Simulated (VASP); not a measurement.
Calculation: PBE GGA, VASP's PBE PAW potentials (set 64) (plane waves; VASP).

VASP input:

### KPOINTS
```
kpoints
0
G
  10 10 10
```

INCAR:
```
ALGO = Normal
EDIFF = 1E-7
ENCUT = 600
GGA = PE
ISIF = 2
ISMEAR = 0
LASPH = T
LCHARG = F
LREAL = F
LWAVE = F
NELM = 100
PREC = Accurate
SIGMA = 0.05
SYSTEM = CaO
```

POSCAR:
```
CaO
3.4217580
  0.0000000000   0.7071067328   0.7071067328
  0.7071067328   0.0000000000   0.7071067328
  0.7071067328   0.7071067328   0.0000000000
Ca O
1 1
Cart
  0.0000000000   0.0000000000   0.0584494871
  0.7071067328   0.7071067328   0.7071067328
```

POTCAR, in this order: Ca_sv O (PBE.64 set). Program: vasp_std.

What VASP printed:

**OUTCAR**
```
 ion  position               nearest neighbor table
   1  0.041  0.041  0.959-   2 2.22   2 2.43   2 2.43   2 2.43   2 2.43
   2  0.500  0.500  0.500-   1 2.22   1 2.43   1 2.43   1 2.43   1 2.43
  LATTYP: Found a face centered cubic cell.
 ALAT       =     4.8390962398
 Subroutine PRICEL returns:
 Original cell was already a primitive cell.
 Subroutine GETGRP returns: Found  8 space group operations
The static configuration has the point symmetry C_4v.
The dynamic configuration has the point symmetry C_4v.
 Subroutine INISYM returns: Found  8 space group operations
 Subroutine IBZKPT returns following result:
 Found    102 irreducible k-points:

 Following reciprocal coordinates:
            Coordinates               Weight
  0.000000  0.000000  0.000000      1.000000
  0.100000  0.000000  0.000000      8.000000
  0.200000  0.000000  0.000000      8.000000
  0.300000  0.000000  0.000000      8.000000
  0.400000  0.000000  0.000000      8.000000
  0.500000  0.000000  0.000000      4.000000
  0.100000  0.100000  0.000000      2.000000
  0.000000  0.100000  0.100000      4.000000
  0.200000  0.100000  0.000000      8.000000
  0.000000  0.200000  0.100000     16.000000
  0.300000  0.100000  0.000000      8.000000
  0.000000  0.300000  0.100000     16.000000
  0.400000  0.100000  0.000000      8.000000
  0.000000  0.400000  0.100000     16.000000
  0.500000  0.100000  0.000000      8.000000
  0.000000  0.500000  0.100000     16.000000
 -0.400000  0.100000  0.000000      8.000000
  0.000000 -0.400000  0.100000     16.000000
 -0.300000  0.100000  0.000000      8.000000
  0.000000 -0.300000  0.100000     16.000000
 -0.200000  0.100000  0.000000      8.000000
  0.000000 -0.200000  0.100000     16.000000
 -0.100000  0.100000  0.000000      4.000000
  0.000000 -0.100000  0.100000      8.000000
...
```

File OSZICAR:
```
       N       E                     dE             d eps       ncg     rms          rms(c)
DAV:   1     0.133667653282E+03    0.13367E+03   -0.88641E+03  2448   0.149E+03
DAV:   2    -0.674455038183E+01   -0.14041E+03   -0.13272E+03  2764   0.358E+02
DAV:   3    -0.141656835317E+02   -0.74211E+01   -0.73547E+01  3144   0.821E+01
DAV:   4    -0.144920891978E+02   -0.32641E+00   -0.32616E+00  3680   0.151E+01
DAV:   5    -0.144943446684E+02   -0.22555E-02   -0.22553E-02  3060   0.151E+00    0.863E+00
DAV:   6    -0.127914253869E+02    0.17029E+01   -0.90036E+00  2880   0.279E+01    0.371E+00
DAV:   7    -0.127441023148E+02    0.47323E-01   -0.74054E-01  3376   0.855E+00    0.176E+00
DAV:   8    -0.127455094916E+02   -0.14072E-02   -0.86266E-02  2612   0.340E+00    0.443E-01
DAV:   9    -0.127434658729E+02    0.20436E-02   -0.26248E-02  3116   0.136E+00    0.139E-01
DAV:  10    -0.127438742586E+02   -0.40839E-03   -0.22407E-03  2716   0.481E-01    0.290E-02
DAV:  11    -0.127439718646E+02   -0.97606E-04   -0.40465E-04  3460   0.166E-01    0.363E-02
DAV:  12    -0.127439495032E+02    0.22361E-04   -0.95965E-05  2836   0.101E-01    0.367E-03
DAV:  13    -0.127439497185E+02   -0.21533E-06   -0.49526E-06  3204   0.243E-02    0.115E-03
DAV:  14    -0.127439496897E+02    0.28797E-07   -0.27875E-07  3168   0.474E-03
   1 F= -.12743950E+02 E0= -.12743950E+02  d E =-.515678E-25
```

File OUTCAR:
```
------------------------ aborting loop because EDIFF is reached ----------------------------------------
  FORCE on cell =-STRESS in cart. coord.  units (eV):
  Direction    XX          YY          ZZ          XY          YZ          ZX
  --------------------------------------------------------------------------------------
  Total       -0.0654515     -0.0654515      0.9669813      0.0000000     -0.0000000      0.0000000
  in kB       -3.7016651     -3.7016651     54.6884807      0.0000000     -0.0000000      0.0000000
  external PRESSURE =      15.7617168 kB  Pullay stress =       0.0000000 kB
  volume of cell :       28.33
      direct lattice vectors                 reciprocal lattice vectors
     0.000000000  2.419548120  2.419548120    -0.206650157  0.206650157  0.206650157
     2.419548120  0.000000000  2.419548120     0.206650157 -0.206650157  0.206650157
     2.419548120  2.419548120  0.000000000     0.206650157  0.206650157 -0.206650157
 POSITION                                       TOTAL-FORCE (eV/Angst)
 -----------------------------------------------------------------------------------
      2.41955      2.41955      0.20000         0.000000      0.000000     -0.720668
      2.41955      2.41955      2.41955         0.000000      0.000000      0.720668
 -----------------------------------------------------------------------------------
    total drift:                                0.000000      0.000000     -0.000136
  FREE ENERGIE OF THE ION-ELECTRON SYSTEM (eV)
  ---------------------------------------------------
  free  energy   TOTEN  =       -12.7439496897 eV

  energy  without entropy=      -12.7439496897  energy(sigma->0) =      -12.74394969
```
(Selected blocks of OUTCAR.)

The compound is CaO in the rock salt structure. This cell was strained or had an atom moved on purpose.
